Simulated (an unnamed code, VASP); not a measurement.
# Cross-check of SnTeSe (1T-SnSeTe bilayer, like faces together) between VASP and the unnamed code, part 2 of 2

Wanted: the spread between two codes on one cell, functional and k mesh. The structure shown is the end of the unnamed-code relaxation below.

VASP 6.6.1 and the unnamed code.

So far: Set-up; the unnamed code: relaxation, PBEsol with D3(BJ); VASP: single point, PBEsol with D3(BJ).

## 3. VASP: single point, PBEsol with D3(BJ) (continued)

Level of this step: PBEsol with D3(BJ); plane waves and PAW (Te, Sn_d, Se) (VASP).

Numbers of over 12 decimals in the logs are rounded to 6 here.

OUTCAR, selected parts (step 3):

```text
ion  position               nearest neighbor table
   1  0.667  0.333  0.403-   3 2.90   3 2.90   3 2.90
   2  0.000  0.000  0.597-   4 2.90   4 2.90   4 2.90
   3  0.000  0.000  0.442-   5 2.74   5 2.74   5 2.74   1 2.90   1 2.90   1 2.90
   4  0.333  0.667  0.558-   6 2.75   6 2.75   6 2.75   2 2.90   2 2.90   2 2.90
   5  0.333  0.667  0.475-   3 2.74   3 2.74   3 2.74
   6  0.667  0.333  0.525-   4 2.75   4 2.75   4 2.75

  LATTYP: Found a hexagonal cell.
 ALAT       =     3.8994624753
 C/A-ratio  =    12.1660808241

 Subroutine GETGRP returns: Found  6 space group operations
 (whereof  6 operations were pure point group operations)

The static configuration has the point symmetry C_3v.

 Found     19 irreducible k-points:

   k-points           NKPTS =     19   k-points in BZ     NKDIM =     19   number of bands    NBANDS=     32

   dimension x,y,z NGX =    28 NGY =   28 NGZ =  320
   dimension x,y,z NGXF=    56 NGYF=   56 NGZF=  640

   ENCUT  =  400.0 eV  29.40 Ry    5.42 a.u.   6.36  6.36 77.36*2*pi/ulx,y,z

   NELECT =      52.0000    total number of electrons

 k-points in reciprocal lattice and weights: Automatic mesh
   0.00000000  0.00000000  0.00000000       0.007
   0.08333333 -0.00000000  0.00000000       0.042
   0.16666667 -0.00000000  0.00000000       0.042
   0.25000000  0.00000000  0.00000000       0.042
   0.33333333  0.00000000  0.00000000       0.042
   0.41666667  0.00000000  0.00000000       0.042
   0.50000000  0.00000000  0.00000000       0.021
   0.08333333  0.08333333  0.00000000       0.042
   0.16666667  0.08333333  0.00000000       0.083
[...]
0.33333333  0.25000000  0.00000000       0.083
   0.33333333  0.33333333  0.00000000       0.014

 dipolmoment           0.000000      0.000000      0.000857 electrons x Angstroem

 average (electrostatic) potential at core
       1 -95.8967       2 -95.8932       3-109.0693       4-109.0412       5 -60.2349
       6 -60.2289

 E-fermi :  -2.0313

 k-point     1 :       0.0000    0.0000    0.0000
  band No.  band energies     occupation
    ...
     18      -3.6883      2.00000
     19      -3.6883      2.00000
     20      -3.4185      2.00000
     21      -3.1701      2.00000
     22      -3.1701      2.00000
     23      -1.9747      0.48745
     24      -1.9747      0.48745
     25      -1.9433      0.29333
     26      -1.9433      0.29333
     27      -1.6409      0.00081
    ...

 k-point     2 :       0.0833   -0.0000    0.0000
  band No.  band energies     occupation
    ...
     22      -3.1345      2.00000
     23      -2.5641      1.99995
     24      -2.5354      1.99992
     25      -2.0548      1.23043
     26      -1.9862      0.57732
     27      -1.0563      0.00000
     28      -0.3084      0.00000
     29       0.9959      0.00000
     30       1.0527      0.00000
     31       1.5584      0.00000
    ...

 k-point     3 :       0.1667   -0.0000    0.0000
  band No.  band energies     occupation
    ...
     22      -3.6184      2.00000
     23      -3.5747      2.00000
     24      -2.7248      2.00000
     25      -2.2661      1.98189
     26      -2.0995      1.59248
     27      -0.8516      0.00000
     28      -0.5280      0.00000
     29       0.8578      0.00000
     30       1.3316      0.00000
     31       1.9148      0.00000
    ...

 Edisp (eV)   -1.86578

  Total       0.03100     0.03100     0.09742     0.00000    -0.00000     0.00000
  in kB       0.07949     0.07949     0.24983     0.00000    -0.00000     0.00000
  external pressure =        0.14 kB  Pullay stress =        0.00 kB

  energy-cutoff  :      400.00
  volume of cell :      624.73
      direct lattice vectors                 reciprocal lattice vectors
     3.899462475  0.000000000  0.000000000     0.256445601  0.148058937  0.000000000
    -1.949731238  3.377033565  0.000000000     0.000000000  0.296117874  0.000000000
     0.000000000  0.000000000 47.441175645     0.000000000  0.000000000  0.021078736

 POSITION                                       TOTAL-FORCE (eV/Angst)
 -----------------------------------------------------------------------------------
      1.94973      1.12568     19.13558         0.000000     -0.000000     -0.024170
      0.00000      0.00000     28.31331         0.000000     -0.000000      0.023030
      0.00000      0.00000     20.95831        -0.000000      0.000000      0.002961
     -0.00000      2.25136     26.48992        -0.000000      0.000000     -0.001620
     -0.00000      2.25136     22.51647        -0.000000      0.000000      0.019051
      1.94973      1.12568     24.90994         0.000000      0.000000     -0.019251
 -----------------------------------------------------------------------------------
    total drift:                                0.000000      0.000000      0.000959

  FREE ENERGIE OF THE ION-ELECTRON SYSTEM (eV)
  ---------------------------------------------------
  free  energy   TOTEN  =       -26.0793016895 eV

  energy  without entropy=      -26.0626972988  energy(sigma->0) =      -26.07099949

 vacuum level on the upper side and lower side of the slab         2.861         2.849

 total charge
# of ion       s       p       d       tot
------------------------------------------
    1        1.400   1.959   0.030   3.389
    2        1.400   1.956   0.030   3.386
    3        1.107   1.029  10.075  12.211
    4        1.116   1.016  10.072  12.204
    5        1.496   2.260   0.033   3.789
    6        1.496   2.254   0.031   3.782
--------------------------------------------------
tot          8.015  10.474  20.271  38.761

[... 3 further parts left out ...]
```

## 4. Side by side

Known differences besides the potentials themselves: the unnamed code cuts the interaction across the vacuum, VASP repeats the sheet with a dipole correction (LDIPOL); the data sets hold 92 valence electrons in the unnamed code (on its default PAW (the set named soft_2) files) and 52 in VASP; the cutoff is 420 eV in the unnamed code and 400 eV in VASP; the unnamed code makes its cores anew for this functional, VASP keeps those of its PBE data sets. Total energies have different zeros and are not compared.

The largest component of a force difference here is 24 meV/Å. Where the cell holds vacuum, a pressure given here is an average over it and none of the material.

## 5. What came out

| Property | Result |
| --- | --- |
| r.m.s. force difference (single point, PBEsol with D3(BJ)) | 10 meV/Å |

**Reading.** The r.m.s. force difference is 10 meV/Å (single point, PBEsol with D3(BJ)), within the 12 meV/Å picked in this series as the mark of a large difference. The data sets hold unlike numbers of valence electrons (92 in the unnamed code and 52 in VASP), so part of the differences may come from the potentials. Such differences can come from data sets, numerical settings and the points named under the comparisons, not from the functional's error against experiment.

What the underlying runs cost (SnTeSe, 6 atoms, k-mesh 12×12×1), on shared hosts:

| program | run | level | cutoff | hardware | wall time |
| --- | --- | --- | --- | --- | --- |
| VASP | SCF | PBEsol+D3(BJ) | 400 eV | 2 MPI ranks of Intel Xeon Platinum 8488C (Sapphire Rapids) | not given |
| unnamed code | cell relaxation | PBEsol-D3(BJ) | 420 eV | 8 threads of Arm Neoverse N1 | 2.2 min |

[Lines on the potential files, build, host, timing and source positions are cut from VASP's logs without a mark.]

[Logs are printed without paths, hosts, clocks, repeated set-up lines and the standing remarks that a program may print on its own settings, such as how far it seeks lower states.]

[Hosts, paths, dates, database ids (printed as entryN), source tags and the programs' standing remarks are cut or masked in the printed files.]

[VASP runs that did not converge can be left out without a line of their own.]
